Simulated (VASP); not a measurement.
# Be3PbO (Pm-3m) in VASP: notebook, part 2 of 2

VASP 6.6.1.

## 4. Single point, PBEsol

The input, INCAR:

```
  PREC = Accurate
  ENCUT = 520
  EDIFF = 1E-7
  ISMEAR = -1
  SIGMA = 0.05
  LREAL = False
  LASPH = True
  NELM = 100
  ALGO = Normal
  ISIF = 2
  LWAVE = False
  LCHARG = False
  GGA = PS
  NBANDS = 21
```

The input, KPOINTS:

```
regular mesh
0
Gamma
  5 5 5
```

The input, POSCAR:

```
Be3PbO
1.0
    3.8376409505      0.0000000000      0.0000000000
    0.0000000000      3.8376409505      0.0000000000
    0.0000000000      0.0000000000      3.8376409505
Pb O Be
1 1 3
Direct
    0.0000000000      0.0000000000      0.0000000000
    0.5000000000      0.5000000000      0.5000000000
    0.5000000000      0.5000000000      0.0000000000
    0.0000000000      0.5000000000      0.5000000000
    0.5000000000      0.0000000000      0.5000000000
```

Potentials or basis: VASP PAW PBE potentials, release 64 (Pb_d, O, Be).

Command:

```sh
cat potpaw_PBE.64/Pb_d/POTCAR potpaw_PBE.64/O/POTCAR potpaw_PBE.64/Be/POTCAR > POTCAR
mpirun -np 1 vasp_std > vasp.out
```

OUTCAR:

```text
PREC = Accurate
   ENCUT = 520
   EDIFF = 1E-7
   ISMEAR = -1
   LREAL = False
   LASPH = True
   NELM = 100
   ISIF = 2
   GGA = PS

 ion  position               nearest neighbor table
   1  0.000  0.000  0.000-   3 2.71   4 2.71   5 2.71   4 2.71   5 2.71   3 2.71   4 2.71   4 2.71
                             3 2.71   5 2.71   5 2.71   3 2.71
   2  0.500  0.500  0.500-   3 1.92   4 1.92   5 1.92   3 1.92   5 1.92   4 1.92
   3  0.500  0.500  0.000-   2 1.92   2 1.92   1 2.71   1 2.71   1 2.71   1 2.71
   4  0.000  0.500  0.500-   2 1.92   2 1.92   1 2.71   1 2.71   1 2.71   1 2.71
   5  0.500  0.000  0.500-   2 1.92   2 1.92   1 2.71   1 2.71   1 2.71   1 2.71

  LATTYP: Found a simple cubic cell.
 ALAT       =     3.8376409505

  Lattice vectors:

 A1 = (   3.8376409505,   0.0000000000,   0.0000000000)
 A2 = (   0.0000000000,   3.8376409505,   0.0000000000)
 A3 = (   0.0000000000,   0.0000000000,   3.8376409505)

Analysis of symmetry for initial positions (statically):
=====================================================================
 Subroutine PRICEL returns:
 Original cell was already a primitive cell.

 Routine SETGRP: Setting up the symmetry group for a
 simple cubic supercell.

 Subroutine GETGRP returns: Found 48 space group operations
 (whereof 48 operations were pure point group operations)
 out of a pool of 48 trial point group operations.

The static configuration has the point symmetry O_h .

Analysis of symmetry for dynamics (positions and initial velocities):
=====================================================================
 Subroutine PRICEL returns:
 Original cell was already a primitive cell.

 Routine SETGRP: Setting up the symmetry group for a
 simple cubic supercell.

 Subroutine GETGRP returns: Found 48 space group operations
 (whereof 48 operations were pure point group operations)
 out of a pool of 48 trial point group operations.

[... 110 lines left out ...]
     AMIX     =   0.40;   BMIX     =  1.00
     AMIX_MAG =   1.60;   BMIX_MAG =  1.00
  volume/ion in A,a.u.               =      11.30        76.28
  Fermi-wavevector in a.u.,A,eV,Ry     =   1.263771  2.388180 21.730087  1.597116
  Thomas-Fermi vector in A             =   2.397110
   LORBIT       =      0    0 simple, 1 ext, 2 COOP (PROOUT), +10 PAW based schemes
   GGA     = PS    functional components
   LHFCALC =     F    Hartree Fock is set to
   AEXX    =    0.0000 exact exchange contribution
   IVDW    =     0    specifies the selected vdW correction
   LEPSILON=     F    determine dielectric tensor
   LRPA    =     F    only Hartree local field effects (RPA)
 non-spin polarized calculation
  energy-cutoff  :      520.00
  volume of cell :       56.52
 maximum number of plane-waves:      1532
 NGX is ok and might be reduce to    30
   NGX = 15   NGY = 15   NGZ = 15

 number of electron      26.0000010 magnetization

 Free energy of the ion-electron system (eV)
  ---------------------------------------------------
  ext. energy  EPLUGINS =         0.00000000
  ---------------------------------------------------
  free energy    TOTEN  =       -21.54033104 eV

  energy without entropy =      -21.53477102  energy(sigma->0) =      -21.53755103

 E-fermi :   8.9830     XC(G=0): -11.1353

 val. band max:        8.8563460997   @ k =   0.4000   0.4000   0.0000
 cond. band min:       9.1462447231   @ k =   0.4000   0.4000   0.2000
 fundamental gap:      0.2898986234
 Fermi energy:         8.9829516115

 k-point     1 :       0.0000    0.0000    0.0000
  band No.  band energies     occupation
      1     -12.3478      2.00000
      2      -8.3420      2.00000
      3      -8.3420      2.00000
      4      -8.2066      2.00000
      5      -8.2066      2.00000
      6      -8.2066      2.00000
[... 229 lines left out ...]
     20      16.3474      0.00000
     21      17.1685      0.00000

------------------------ aborting loop because EDIFF is reached ----------------------------------------

  FORCE on cell =-STRESS in cart. coord.  units (eV):
  Direction    XX          YY          ZZ          XY          YZ          ZX
  --------------------------------------------------------------------------------------
  -------------------------------------------------------------------------------------
  Total        0.0055956      0.0055956      0.0055956     -0.0000000      0.0000000     -0.0000000
  in kB        0.1586221      0.1586221      0.1586221     -0.0000000      0.0000000     -0.0000000
  external PRESSURE =       0.1586221 kB  Pullay stress =       0.0000000 kB

 VOLUME and BASIS-vectors are now :
 -----------------------------------------------------------------------------
  energy-cutoff  :      520.00
  volume of cell :       56.52
      direct lattice vectors                 reciprocal lattice vectors
     3.837640950  0.000000000  0.000000000     0.260576748  0.000000000  0.000000000
     0.000000000  3.837640950  0.000000000     0.000000000  0.260576748  0.000000000
     0.000000000  0.000000000  3.837640950     0.000000000  0.000000000  0.260576748

 POSITION                                       TOTAL-FORCE (eV/Angst)
 -----------------------------------------------------------------------------------
      0.00000      0.00000      0.00000         0.000000      0.000000      0.000000
      1.91882      1.91882      1.91882         0.000000      0.000000      0.000000
      1.91882      1.91882      0.00000         0.000000      0.000000      0.000000
      0.00000      1.91882      1.91882         0.000000      0.000000      0.000000
      1.91882      0.00000      1.91882         0.000000      0.000000      0.000000
 -----------------------------------------------------------------------------------
    total drift:                                0.000000      0.000000      0.000000

  FREE ENERGIE OF THE ION-ELECTRON SYSTEM (eV)
  ---------------------------------------------------
  free  energy   TOTEN  =       -21.5403310381 eV

  energy  without entropy=      -21.5347710222  energy(sigma->0) =      -21.53755103
```

It took 8.5 s on 1 thread of Intel Xeon 6975P-C (Granite Rapids), shared host; peak memory 0.17 GiB.

Results:

```
Free energy            : -21.5403 eV
Pressure               : 0.0 GPa
Band gap on the k mesh : 0.29 eV, indirect (least direct gap 0.58 eV)
```

Levels at points of the mesh, in eV from the valence-band top:
```
           k point  band 10  band 11  band 12  band 13  band 14  band 15  band 16  band 17
(0.00, 0.00, 0.00)    -8.14    -0.68    -0.68    -0.68     0.64     0.64     3.04     3.91
```

Caveat: the PAW data sets were made with another functional, which shifts forces and pressure a little; spin-orbit coupling is left out, which moves the levels of the heavy elements.
